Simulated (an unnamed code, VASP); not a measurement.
# Cross-check of TeWSe (2H WSeTe monolayer) between VASP and the unnamed code, part 2 of 2

Aim: how closely do two programs agree when they are given the same cell, functional and k mesh? Of the first pair: The structure shown is the end of the unnamed-code relaxation below.

VASP 6.6.1 and the unnamed code.

So far: The structure; the unnamed code: relaxation, PBE; VASP: single point, PBE, cell relaxed in part, pair 1; Comparison.

## (6) VASP: single point, PBE, start cell, pair 2

Level of this step: PBE, no spin polarisation; plane waves and PAW (W, Se, Te) (VASP).

The same cell, functional, mesh and smearing now go to VASP, with its own data sets.

The input, INCAR:

```
SYSTEM = TeWSe
PREC = Accurate
ENCUT = 520
EDIFF = 1E-06
NELM = 120
ISMEAR = -1
SIGMA = 0.05
LREAL = .FALSE.
ALGO = Normal
GGA = PE
NBANDS = 15
LASPH = .TRUE.
LORBIT = 11
LWAVE = .FALSE.
LCHARG = .FALSE.
ISIF = 2
GGA_COMPAT = .FALSE.
EFERMI = MIDGAP
```

The input, POSCAR:

```
TeWSe
1.0
    3.7073400000      0.0000000000      0.0000000000
   -1.8536700000      3.2106510000      0.0000000000
    0.0000000000      0.0000000000     16.7600000000
W Se Te
1 1 1
Direct
    0.0000000000      0.0000000000      0.5053167661
    0.3333333333      0.6666666667      0.6096216587
    0.3333333333      0.6666666667      0.3850616348
```

The input, KPOINTS:

```
Automatic mesh
0
Gamma
5 5 1
0 0 0
```

PAW data sets: W, Se and Te (PBE family, release 64).

On the command line:

```
$ mpirun -np 1 vasp_std
```

Numbers of over 12 decimals in the logs are rounded to 6 here.

Log:

```text
[... set-up lines as in an earlier step ...]
 entering main loop
       N       E                     dE             d eps       ncg     rms          rms(c)
DAV:   1     0.937742661486E+02    0.93774E+02   -0.60330E+03   150   0.892E+02
DAV:   2    -0.997228942817E+01   -0.10375E+03   -0.95062E+02   215   0.151E+02
DAV:   3    -0.206442385645E+02   -0.10672E+02   -0.10542E+02   220   0.545E+01
DAV:   4    -0.208921383704E+02   -0.24790E+00   -0.24730E+00   179   0.102E+01
[...]
DAV:  20    -0.194086963634E+02   -0.10992E-04   -0.42021E-07   160   0.212E-03    0.107E-03
DAV:  21    -0.194086985394E+02   -0.21760E-05   -0.99342E-08   159   0.937E-04    0.482E-04
DAV:  22    -0.194086990184E+02   -0.47895E-06   -0.18582E-08   124   0.519E-04
   1 F= -.19408699E+02 E0= -.19408698E+02  d E =-.210120E-05
```

Hardware: 1 MPI rank of Intel Xeon Platinum 8559C (Emerald Rapids), shared host.

From OUTCAR (step 6):

```text
  Total       -8.0123121     -8.0123140     -9.5455606     -0.0000000      0.0000000      0.0000000
  in kB      -64.3485711    -64.3485863    -76.6624138     -0.0000000      0.0000000      0.0000000
  external PRESSURE =     -68.4531904 kB  Pullay stress =       0.0000000 kB

 POSITION                                       TOTAL-FORCE (eV/Angst)
 -----------------------------------------------------------------------------------
      0.00000      0.00000      8.46911         0.000000      0.000000     -0.071462
     -0.00000      2.14043     10.21726        -0.000000     -0.000000     -2.494358
     -0.00000      2.14043      6.45363        -0.000000      0.000000      2.565820
 -----------------------------------------------------------------------------------
    total drift:                                0.000000      0.000000     -0.000320

  FREE ENERGIE OF THE ION-ELECTRON SYSTEM (eV)
  ---------------------------------------------------
  free  energy   TOTEN  =       -19.4086990184 eV

  energy  without entropy=      -19.4086969172  energy(sigma->0) =      -19.40869797

[... 3 further parts left out ...]
[key lines of the parts left out:]
E-fermi :  -0.6508
```

## (7) Differences

What differs besides the data sets and the points named for the pairs above, as far as they apply: the data sets hold 46 valence electrons in the unnamed code (on its PAW soft_1 files) and 18 in VASP; the cutoff is 420 eV in the unnamed code and 520 eV in VASP. Total energies have different zeros and are not compared.

Forces (eV/Å; atoms numbered as in POSCAR):

```tsv
atom	unnamed code x, y, z	VASP x, y, z
W1	0.000, 0.000, -0.070	0.000, 0.000, -0.071
Se2	0.000, 0.000, -2.429	0.000, 0.000, -2.494
Te3	0.000, 0.000, 2.500	0.000, 0.000, 2.566
```

The forces differ by 31 meV/Å r.m.s., which is 2.6 % of the r.m.s. force of 1.193 eV/Å (both taken over all components). Where the cell holds vacuum, a pressure given here is an average over it and none of the material.

## (8) the unnamed code: relaxation, PBE

This run makes the geometry at which the two programs are then compared.

The structure compared here is the end of the unnamed-code relaxation.

This is the run of step 5 again, met here at its other cell.

## (9) VASP: single point, PBE, cell relaxed in part, pair 3

The same cell, functional, mesh and smearing now go to VASP, with its own data sets.

INCAR, as its differences from that of step 6:

```diff
@@ -2,3 +2,3 @@
 PREC = Accurate
-ENCUT = 520
+ENCUT = 600
 EDIFF = 1E-06
```

The input, POSCAR:

```
TeWSe
1.0
    3.4393422425      0.0000000000      0.0000000000
   -1.7196711213      2.9785577543      0.0000000000
    0.0000000000      0.0000000000     16.7600000000
W Se Te
1 1 1
Direct
    0.0000000000      0.0000000000      0.5049707164
    0.3333333333      0.6666666667      0.6017707998
    0.3333333333      0.6666666667      0.3932584938
```

KPOINTS is that of step 6.

On the command line:

```
$ mpirun -np 1 vasp_std
```

Log:

```text
[... set-up lines as in an earlier step ...]
 entering main loop
       N       E                     dE             d eps       ncg     rms          rms(c)
DAV:   1     0.114501804940E+03    0.11450E+03   -0.66485E+03   150   0.101E+03
DAV:   2    -0.105847089178E+02   -0.12509E+03   -0.11789E+03   239   0.173E+02
DAV:   3    -0.212118847510E+02   -0.10627E+02   -0.10522E+02   206   0.570E+01
DAV:   4    -0.214283951467E+02   -0.21651E+00   -0.21632E+00   207   0.101E+01
[...]
DAV:  20    -0.204885013547E+02   -0.42802E-05   -0.18609E-07   145   0.289E-03    0.318E-03
DAV:  21    -0.204885046658E+02   -0.33111E-05   -0.16146E-07   138   0.198E-03    0.996E-04
DAV:  22    -0.204885050424E+02   -0.37665E-06   -0.27572E-08   152   0.112E-03
   1 F= -.20488505E+02 E0= -.20488505E+02  d E =-.456658E-07
```

From OUTCAR (step 9):

```text
  Total       -0.2086537     -0.2086537     -0.2412371      0.0000000      0.0000000      0.0000000
  in kB       -1.9470683     -1.9470683     -2.2511228      0.0000000      0.0000000      0.0000000
  external PRESSURE =      -2.0484198 kB  Pullay stress =       0.0000000 kB

 POSITION                                       TOTAL-FORCE (eV/Angst)
 -----------------------------------------------------------------------------------
      0.00000      0.00000      8.46331        -0.000000      0.000000     -0.026707
     -0.00000      1.98571     10.08568         0.000000     -0.000000     -0.052599
     -0.00000      1.98571      6.59101        -0.000000      0.000000      0.079306
 -----------------------------------------------------------------------------------
    total drift:                                0.000000     -0.000000      0.000061

  FREE ENERGIE OF THE ION-ELECTRON SYSTEM (eV)
  ---------------------------------------------------
  free  energy   TOTEN  =       -20.4885050424 eV

  energy  without entropy=      -20.4885049968  energy(sigma->0) =      -20.48850502

[... 2 parts as in an earlier step ...]

[... 1 further part left out ...]
[key lines of the parts left out:]
E-fermi :   0.0889
```

## (10) Comparison

What differs besides the data sets and the points named for the pairs above, as far as they apply: the data sets hold 46 valence electrons in the unnamed code (on its PAW soft_1 files) and 18 in VASP. Total energies have different zeros and are not compared.

Both answers:

```tsv
quantity	unnamed code	VASP	difference
pressure (GPa)	-0.01	-0.20	+0.20
gap on the k mesh (eV)	1.674	1.668	+0.007
```

Forces (eV/Å; atoms numbered as in POSCAR):

```tsv
atom	unnamed code x, y, z	VASP x, y, z
W1	0.000, 0.000, -0.006	0.000, 0.000, -0.027
Se2	0.000, 0.000, 0.001	0.000, 0.000, -0.053
Te3	0.000, 0.000, 0.005	0.000, 0.000, 0.079
```

The forces differ by 31 meV/Å r.m.s., where the r.m.s. force is 0.003 eV/Å in the unnamed code and 0.033 eV/Å in VASP: the atoms lie near their places of rest in the unnamed code, so a percentage would say little (all taken over all components). A gap on the mesh is an upper bound, since the band edges may lie between its points; neither run holds spin-orbit coupling, which can move the band edges of a compound of W. Where the cell holds vacuum, a pressure given here is an average over it and none of the material.

## (11) Summary of results

| Quantity | Value |
| --- | --- |
| r.m.s. force difference (single point, PBE, cell relaxed in part, pair 1) | 31 meV/Å |
| r.m.s. force difference (single point, PBE, start cell, pair 2) | 2.6 % of the r.m.s. force |
| r.m.s. force difference (single point, PBE, cell relaxed in part, pair 3) | 31 meV/Å |

What this shows: The r.m.s. force difference is 31 meV/Å (single point, PBE, cell relaxed in part, pair 3), beyond the 12 meV/Å picked in this series as the mark of a large difference. The data sets hold unlike numbers of valence electrons (46 in the unnamed code and 18 in VASP), so part of the differences may come from the potentials. What causes the difference of the single point, PBE, cell relaxed in part, pair 1 pair stays open here. What causes the difference of the single point, PBE, cell relaxed in part, pair 3 pair stays open here. Pairs 1 and 3 hold one cell, so they aren't independent. How closely two codes agree says nothing of how well the functional describes the real material.

[Lines on the potential files, build, host, timing and source positions are cut from VASP's logs without a mark.]

[Logs are printed without paths, hosts, clocks, repeated set-up lines and the standing remarks that a program may print on its own settings, such as how far it seeks lower states.]

[Hosts, paths, dates, database ids (printed as entryN), source tags and the programs' standing remarks are cut or masked in the printed files.]

[VASP runs that did not converge can be left out without a line of their own.]
